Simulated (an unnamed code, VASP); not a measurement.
# Cross-check of ZrSeS (1T-ZrSSe 4 layers, AA) between VASP and the unnamed code, part 2 of 2

Aim: how closely do two programs agree when they are given the same cell, functional and k mesh? Of the first pair: The structure shown is the start of the unnamed-code relaxation below; VASP solves that cell, so the two are compared at the walk's first step.

VASP 6.6.1 and the unnamed code.

So far: The structure; the unnamed code: relaxation, PBE with D3(BJ).

**3. VASP: single point, PBE with D3(BJ), start cell, pair 1**

Level of this step: PBE with D3(BJ); plane waves and PAW (Se, Zr_sv, S) (VASP).

The same cell, functional, mesh and smearing now go to VASP, with its own data sets.

Lines of VASP's logs that name or quote its potential files are left out.

INCAR reads:

```
SYSTEM = ZrSeS
PREC = Accurate
ENCUT = 400
EDIFF = 1E-06
NELM = 120
ISMEAR = -1
SIGMA = 0.05
LREAL = .FALSE.
ALGO = Normal
GGA = PE
IVDW = 12
NBANDS = 60
LASPH = .TRUE.
LORBIT = 11
LWAVE = .FALSE.
LCHARG = .FALSE.
ISIF = 2
LDIPOL = .TRUE.
IDIPOL = 3
DIPOL = 0.5 0.5 0.501
LVHAR = .TRUE.
GGA_COMPAT = .FALSE.
EFERMI = MIDGAP
NELMDL = -8
KPAR = 2
```

POSCAR reads:

```
ZrSeS
1.0
    3.7400000000      0.0000000000      0.0000000000
   -1.8700000000      3.2389350000      0.0000000000
    0.0000000000      0.0000000000     75.7590310000
Se Zr S
4 4 4
Direct
    0.6666666667      0.3333333333      0.3524332300
    0.6666666667      0.3333333333      0.4362814250
    0.6666666667      0.3333333333      0.5201296199
    0.6666666667      0.3333333333      0.6039778017
    0.0000000000      0.0000000000      0.3758585693
    0.0000000000      0.0000000000      0.4597067642
    0.0000000000      0.0000000000      0.5435549459
    0.0000000000      0.0000000000      0.6274031409
    0.3333333333      0.6666666667      0.3960221983
    0.3333333333      0.6666666667      0.4798703933
    0.3333333333      0.6666666667      0.5637185750
    0.3333333333      0.6666666667      0.6475667700
```

KPOINTS reads:

```
Automatic mesh
0
Gamma
12 12 1
0 0 0
```

Potentials, in the order of the species: Se, Zr_sv and S (PBE family, release 64).

Command:

```
$ mpirun -np 2 vasp_std
```

Numbers of over 12 decimals in the logs are rounded to 6 here.

Output:

```text
[banner, memory and clock lines left out]
running    2 mpi-ranks, on    1 nodes
 distrk:  each k-point on    1 cores,    2 groups
 distr:  one band on    1 cores,    1 groups

 POSCAR found type information on POSCAR SeZrS
 POSCAR found :  3 types and      12 ions
 LDA part: xc-table for (Slater+PW92), standard interpolation
|                                                                             |
|           W    W    AA    RRRRR   N    N  II  N    N   GGGG   !!!           |
|           W    W   A  A   R    R  NN   N  II  NN   N  G    G  !!!           |
|           W    W  A    A  R    R  N N  N  II  N N  N  G       !!!           |
|           W WW W  AAAAAA  RRRRR   N  N N  II  N  N N  G  GGG   !            |
|           WW  WW  A    A  R   R   N   NN  II  N   NN  G    G                |
|           W    W  A    A  R    R  N    N  II  N    N   GGGG   !!!           |
|                                                                             |
|     One of the lattice vectors is very long (>50 A), but AMIN is rather     |
|     large. This can spoil convergence since charge sloshing might occur     |
|     along the long lattice vector. If problems with convergence are         |
|     observed, try to decrease AMIN to a smaller value (e.g. 0.01).          |
|     Note: This warning only applies if the self-consistency cycle is        |
|     used.                                                                   |
|                                                                             |

 POSCAR, INCAR and KPOINTS ok, starting setup
 FFT: planning ... GRIDC
 FFT: planning ... GRID_SOFT
 FFT: planning ... GRID
 WAVECAR not read
 entering main loop
       N       E                     dE             d eps       ncg     rms          rms(c)
DAV:   1     0.790176376425E+03    0.79018E+03   -0.35868E+04  2776   0.102E+03
DAV:   2     0.197896130673E+02   -0.77039E+03   -0.75346E+03  3124   0.279E+02
DAV:   3    -0.820400134368E+02   -0.10183E+03   -0.10088E+03  3000   0.904E+01
DAV:   4    -0.892986813861E+02   -0.72587E+01   -0.72403E+01  3768   0.243E+01
DAV:   5    -0.896786769374E+02   -0.38000E+00   -0.37985E+00  3572   0.453E+00
DAV:   6    -0.896868707323E+02   -0.81938E-02   -0.81928E-02  3432   0.771E-01
DAV:   7    -0.896874489281E+02   -0.57820E-03   -0.57817E-03  3504   0.167E-01
DAV:   8    -0.896874768871E+02   -0.27959E-04   -0.27958E-04  3280   0.380E-02    0.244E+01
DAV:   9    -0.815515966472E+02    0.81359E+01   -0.33080E+01  2544   0.176E+01    0.125E+01
DAV:  10    -0.854583595004E+02   -0.39068E+01   -0.12309E+01  3292   0.118E+01    0.100E+01
DAV:  11    -0.321587727489E+03   -0.23613E+03   -0.16541E+03  3512   0.399E+01    0.547E+01
DAV:  12    -0.192179366970E+03    0.12941E+03   -0.25673E+02  2884   0.316E+01    0.429E+01
DAV:  13    -0.122229221932E+03    0.69950E+02   -0.26499E+01  3016   0.118E+01    0.289E+01
DAV:  14    -0.764738869901E+02    0.45755E+02   -0.27662E+02  3364   0.123E+01    0.157E+01
[...]
DAV:  79    -0.813395347736E+02   -0.10207E-02   -0.31250E-03  3484   0.474E-01    0.423E-01
DAV:  80    -0.813397540741E+02   -0.21930E-03   -0.77425E-04  2672   0.916E-02    0.439E-01
DAV:  81    -0.813397777706E+02   -0.23697E-04   -0.15541E-04  2432   0.317E-02    0.424E-01
DAV:  82    -0.813396655687E+02    0.11220E-03   -0.17067E-05  2980   0.255E-02    0.419E-01
DAV:  83    -0.813396232823E+02    0.42286E-04   -0.27683E-05  2288   0.192E-02    0.418E-01
DAV:  84    -0.813391244700E+02    0.49881E-03   -0.29399E-04  3640   0.142E-01    0.407E-01
DAV:  85    -0.813391352535E+02   -0.10784E-04   -0.10120E-04  2212   0.223E-02    0.409E-01
DAV:  86    -0.813391349862E+02    0.26731E-06   -0.47102E-06  2628   0.526E-03
   1 F= -.85155280E+02 E0= -.85153635E+02  d E =-.328915E-02
```

From OUTCAR (step 3):

```text
ion  position               nearest neighbor table
   1  0.667  0.333  0.352-   5 2.80   5 2.80   5 2.80
   2  0.667  0.333  0.436-   6 2.80   6 2.80   6 2.80
   3  0.667  0.333  0.520-   7 2.79   7 2.79   7 2.79
   4  0.667  0.333  0.604-   8 2.80   8 2.80   8 2.80
   5  0.000  0.000  0.376-   9 2.64   9 2.64   9 2.64   1 2.80   1 2.80   1 2.80
   6  0.000  0.000  0.460-  10 2.64  10 2.64  10 2.64   2 2.80   2 2.80   2 2.80
   7  0.000  0.000  0.544-  11 2.64  11 2.64  11 2.64   3 2.79   3 2.79   3 2.79
   8  0.000  0.000  0.627-  12 2.64  12 2.64  12 2.64   4 2.80   4 2.80   4 2.80
   9  0.333  0.667  0.396-   5 2.64   5 2.64   5 2.64
  10  0.333  0.667  0.480-   6 2.64   6 2.64   6 2.64
  11  0.333  0.667  0.564-   7 2.64   7 2.64   7 2.64
  12  0.333  0.667  0.648-   8 2.64   8 2.64   8 2.64

  LATTYP: Found a hexagonal cell.
 ALAT       =     3.7400000000
 C/A-ratio  =    20.2564254011

 Subroutine GETGRP returns: Found  6 space group operations
 (whereof  6 operations were pure point group operations)

The static configuration has the point symmetry C_3v.

 Found     19 irreducible k-points:

   k-points           NKPTS =     19   k-points in BZ     NKDIM =     19   number of bands    NBANDS=     60

   dimension x,y,z NGX =    24 NGY =   24 NGZ =  500
   dimension x,y,z NGXF=    48 NGYF=   48 NGZF= 1000

   ENCUT  =  400.0 eV  29.40 Ry    5.42 a.u.   6.10  6.10123.54*2*pi/ulx,y,z

   NELECT =      96.0000    total number of electrons

 k-points in reciprocal lattice and weights: Automatic mesh
   0.00000000  0.00000000  0.00000000       0.007
   0.08333333 -0.00000000  0.00000000       0.042
   0.16666667 -0.00000000  0.00000000       0.042
   0.25000000  0.00000000  0.00000000       0.042
   0.33333333 -0.00000000  0.00000000       0.042
   0.41666667 -0.00000000  0.00000000       0.042
   0.50000000  0.00000000  0.00000000       0.021
   0.08333333  0.08333333  0.00000000       0.042
   0.16666667  0.08333333  0.00000000       0.083
[...]
0.33333333  0.25000000  0.00000000       0.083
   0.33333333  0.33333333  0.00000000       0.014

 dipolmoment           0.000000      0.000000     -0.000407 electrons x Angstroem

 average (electrostatic) potential at core
       1 -59.8575       2 -59.8130       3 -59.9796       4 -59.9414       5 -87.0917
       6 -87.0349       7 -87.1442       8 -87.1790       9 -93.4537      10 -93.3547
      11 -93.4965      12 -93.4313

 E-fermi :  -2.3050

 k-point     1 :       0.0000    0.0000    0.0000
  band No.  band energies     occupation
    ...
     44      -2.4832      1.94494
     45      -2.4455      1.88646
     46      -2.4455      1.88646
     47      -2.3766      1.61473
     48      -2.3766      1.61473
     49      -1.3294      0.00000
     50      -1.3294      0.00000
     51      -1.2967      0.00000
     52      -1.2967      0.00000
     53      -1.2424      0.00000
    ...

 k-point     2 :       0.0833   -0.0000    0.0000
  band No.  band energies     occupation
    ...
     44      -2.8432      1.99996
     45      -2.7575      1.99977
     46      -2.6880      1.99906
     47      -2.6500      1.99799
     48      -2.5761      1.99121
     49      -1.3056      0.00000
     50      -1.2767      0.00000
     51      -1.2190      0.00000
     52      -1.1931      0.00000
     53      -1.0995      0.00000
    ...

 k-point     3 :       0.1667   -0.0000    0.0000
  band No.  band energies     occupation
    ...
     44      -3.1027      2.00000
     45      -3.0297      2.00000
     46      -3.0084      2.00000
     47      -2.9897      2.00000
     48      -2.9121      1.99999
     49      -1.4693      0.00000
     50      -1.4318      0.00000
     51      -1.3834      0.00000
     52      -1.3454      0.00000
     53      -0.6958      0.00000
    ...

 Edisp (eV)   -3.81614

  Total     -12.11870   -12.11870   -19.75406    -0.00000    -0.00000    -0.00000
  in kB     -21.15721   -21.15721   -34.48726    -0.00000    -0.00000    -0.00000
  external pressure =      -25.60 kB  Pullay stress =        0.00 kB

  energy-cutoff  :      400.00
  volume of cell :      917.72
      direct lattice vectors                 reciprocal lattice vectors
     3.740000000  0.000000000  0.000000000     0.267379679  0.154371730  0.000000000
    -1.870000000  3.238935000  0.000000000     0.000000000  0.308743460  0.000000000
     0.000000000  0.000000000 75.759031000     0.000000000  0.000000000  0.013199746

 POSITION                                       TOTAL-FORCE (eV/Angst)
 -----------------------------------------------------------------------------------
      1.87000      1.07964     26.70000        -0.000000      0.000000      1.378534
      1.87000      1.07964     33.05226         0.000000      0.000000      1.328107
      1.87000      1.07964     39.40452         0.000000      0.000000      1.331809
      1.87000      1.07964     45.75677        -0.000000      0.000000      1.329160
      0.00000      0.00000     28.47468         0.000000     -0.000000      0.037391
      0.00000      0.00000     34.82694         0.000000      0.000000     -0.018126
      0.00000      0.00000     41.17920        -0.000000      0.000000     -0.038517
      0.00000      0.00000     47.53145        -0.000000      0.000000     -0.041356
     -0.00000      2.15929     30.00226        -0.000000     -0.000000     -1.311759
     -0.00000      2.15929     36.35452         0.000000     -0.000000     -1.307603
     -0.00000      2.15929     42.70677        -0.000000      0.000000     -1.302890
     -0.00000      2.15929     49.05903        -0.000000      0.000000     -1.384749
 -----------------------------------------------------------------------------------
    total drift:                               -0.000001     -0.000000      0.002019

  FREE ENERGIE OF THE ION-ELECTRON SYSTEM (eV)
  ---------------------------------------------------
  free  energy   TOTEN  =       -85.1552795389 eV

  energy  without entropy=      -85.1519903905  energy(sigma->0) =      -85.15363496

 vacuum level on the upper side and lower side of the slab         3.301         3.306

 total charge
# of ion       s       p       d       tot
------------------------------------------
    1        1.469   2.331   0.023   3.823
    2        1.470   2.324   0.024   3.818
    3        1.471   2.331   0.024   3.826
    4        1.470   2.326   0.024   3.820
    5        2.160   5.999   1.374   9.532
    6        2.160   5.998   1.376   9.534
    7        2.159   5.998   1.376   9.534
    8        2.160   5.999   1.381   9.540
    9        1.348   2.363   0.000   3.711
   10        1.347   2.358   0.000   3.705
   11        1.347   2.363   0.000   3.710
   12        1.346   2.361   0.000   3.707
--------------------------------------------------
tot         19.906  42.752   5.602  68.260

[... 3 further parts left out ...]
```

**4. Differences**

Known differences besides the potentials themselves: the unnamed code cuts the interaction across the vacuum, VASP repeats the sheet with a dipole correction (LDIPOL); the data sets hold 136 valence electrons in the unnamed code (on its PAW soft_1 files) and 96 in VASP; the cutoff is 420 eV in the unnamed code and 400 eV in VASP. Total energies have different zeros and are not compared.

Forces on 8 of the 12 atoms, those with the largest forces and the largest differences (eV/Å; atoms numbered as in POSCAR):

| atom | unnamed code x, y, z | VASP x, y, z |
| --- | --- | --- |
| Se1 | 0.000, 0.000, 1.389 | 0.000, 0.000, 1.379 |
| Se2 | 0.000, 0.000, 1.341 | 0.000, 0.000, 1.328 |
| Se3 | 0.000, 0.000, 1.338 | 0.000, 0.000, 1.332 |
| Se4 | 0.000, 0.000, 1.325 | 0.000, 0.000, 1.329 |
| Zr7 | 0.000, 0.000, -0.020 | 0.000, 0.000, -0.039 |
| S9 | 0.000, 0.000, -1.323 | 0.000, 0.000, -1.312 |
| S11 | 0.000, 0.000, -1.321 | 0.000, 0.000, -1.303 |
| S12 | 0.000, 0.000, -1.391 | 0.000, 0.000, -1.385 |

The forces differ by 6.2 meV/Å r.m.s., which is 1.0 % of the r.m.s. force of 0.629 eV/Å (both taken over all components). VASP's last cycles still show a density residual of 4e-02, so its state may not be settled. Where the cell holds vacuum, a pressure given here is an average over it and none of the material.

**5. The unnamed code: relaxation, PBE with D3(BJ)**

This run makes the geometry at which the two programs are then compared.

The structure compared here is the end of the unnamed-code relaxation.

This is the run of step 2 again, met here at its other cell.

**6. VASP: single point, PBE with D3(BJ), relaxed cell, pair 2**

The same cell, functional, mesh and smearing now go to VASP, with its own data sets.

INCAR is that of step 3.

POSCAR reads:

```
ZrSeS
1.0
    3.6895350999      0.0000000000      0.0000000000
   -1.8447675500      3.1952311247      0.0000000000
    0.0000000000      0.0000000000     75.7590311221
Se Zr S
4 4 4
Direct
    0.6666666667      0.3333333333      0.3631105814
    0.6666666667      0.3333333333      0.4410236211
    0.6666666667      0.3333333333      0.5187412531
    0.6666666667      0.3333333333      0.5965618387
    0.0000000000      0.0000000000      0.3849106089
    0.0000000000      0.0000000000      0.4627474166
    0.0000000000      0.0000000000      0.5404628622
    0.0000000000      0.0000000000      0.6183059464
    0.3333333333      0.6666666667      0.4034567444
    0.3333333333      0.6666666667      0.4812993060
    0.3333333333      0.6666666667      0.5590159577
    0.3333333333      0.6666666667      0.6368872749
```

KPOINTS is that of step 3.

Command:

```
$ mpirun -np 2 vasp_std
```

Output:

```text
[banner, memory and clock lines left out]
running    2 mpi-ranks, on    1 nodes
[...]
LDA part: xc-table for (Slater+PW92), standard interpolation
 [... a notice as in an earlier step ...]

 POSCAR, INCAR and KPOINTS ok, starting setup
[...]
entering main loop
       N       E                     dE             d eps       ncg     rms          rms(c)
DAV:   1     0.784175242466E+03    0.78418E+03   -0.36554E+04  2848   0.102E+03
DAV:   2     0.184709218088E+02   -0.76570E+03   -0.74825E+03  3064   0.281E+02
DAV:   3    -0.812221261166E+02   -0.99693E+02   -0.98626E+02  2988   0.894E+01
DAV:   4    -0.887124987300E+02   -0.74904E+01   -0.74625E+01  3864   0.242E+01
[...]
DAV:  99    -0.818742013660E+02    0.31008E-04   -0.20787E-05  3068   0.352E-02    0.799E-02
DAV: 100    -0.818742008908E+02    0.47516E-06   -0.13774E-05  2184   0.124E-02    0.777E-02
DAV: 101    -0.818742008452E+02    0.45623E-07   -0.35367E-06  2112   0.869E-03
   1 F= -.86083421E+02 E0= -.86083203E+02  d E =-.436945E-03
```

Hardware: 2 MPI ranks of AMD EPYC 9R45 (Zen 5), shared host.

From OUTCAR (step 6):

```text
 Edisp (eV)   -4.20922

  Total      -0.11753    -0.11753    -0.01282     0.00000     0.00000     0.00000
  in kB      -0.21085    -0.21085    -0.02300     0.00000     0.00000     0.00000
  external pressure =       -0.15 kB  Pullay stress =        0.00 kB

 POSITION                                       TOTAL-FORCE (eV/Angst)
 -----------------------------------------------------------------------------------
      1.84477      1.06508     27.50891         0.000000     -0.000000     -0.016623
      1.84477      1.06508     33.41152         0.000000      0.000000     -0.018576
      1.84477      1.06508     39.29933         0.000000      0.000000     -0.017636
      1.84477      1.06508     45.19495         0.000000     -0.000000     -0.017466
      0.00000      0.00000     29.16045         0.000000     -0.000000      0.009901
      0.00000      0.00000     35.05730         0.000000      0.000000      0.013453
      0.00000      0.00000     40.94494         0.000000      0.000000      0.012358
      0.00000      0.00000     46.84226         0.000000      0.000000      0.004909
     -0.00000      2.13015     30.56549         0.000000      0.000000      0.007022
     -0.00000      2.13015     36.46277        -0.000000      0.000000      0.005773
     -0.00000      2.13015     42.35051         0.000000     -0.000000      0.005754
     -0.00000      2.13015     48.24996         0.000000      0.000000      0.011132
 -----------------------------------------------------------------------------------
    total drift:                               -0.000001     -0.000000      0.008378

  FREE ENERGIE OF THE ION-ELECTRON SYSTEM (eV)
  ---------------------------------------------------
  free  energy   TOTEN  =       -86.0834211380 eV

  energy  without entropy=      -86.0829841935  energy(sigma->0) =      -86.08320267

[... 1 part as in an earlier step ...]

[... 2 further parts left out ...]
[key lines of the parts left out:]
E-fermi :  -2.1680
```

**7. Differences**

What differs besides the data sets and the points named for the pairs above, as far as they apply: the data sets hold 136 valence electrons in the unnamed code (on its PAW soft_1 files) and 96 in VASP. Total energies have different zeros and are not compared.

Both answers:

| quantity | unnamed code | VASP | difference |
| --- | --- | --- | --- |
| gap on the k mesh (eV) | 0.462 | 0.464 | -0.002 |

The largest component of a force difference here is 18 meV/Å. A gap on the mesh is an upper bound, since the band edges may lie between its points. VASP's last cycles still show a density residual of 8e-03, so its state may not be settled. Where the cell holds vacuum, a pressure given here is an average over it and none of the material.

**8. What came out**

| Item | Value |
| --- | --- |
| r.m.s. force difference (single point, PBE with D3(BJ), start cell, pair 1) | 0.99 % of the r.m.s. force |
| difference in gap on the k mesh (single point, PBE with D3(BJ), relaxed cell, pair 2) | -0.0020 eV |
| r.m.s. force difference (single point, PBE with D3(BJ), relaxed cell, pair 2) | 7.3 meV/Å |

**Reading.** The r.m.s. force difference is 7.3 meV/Å (single point, PBE with D3(BJ), relaxed cell, pair 2), within the 12 meV/Å picked in this series as the mark of a large difference. The data sets hold unlike numbers of valence electrons (136 in the unnamed code and 96 in VASP), so part of the differences may come from the potentials. How closely two codes agree says nothing of how well the functional describes the real material.

[Lines on the potential files, build, host, timing and source positions are cut from VASP's logs without a mark.]

[Logs are printed without paths, hosts, clocks, repeated set-up lines and the standing remarks that a program may print on its own settings, such as how far it seeks lower states.]

[Hosts, paths, dates, database ids (printed as entryN), source tags and the programs' standing remarks are cut or masked in the printed files.]

[VASP runs that did not converge can be left out without a line of their own.]
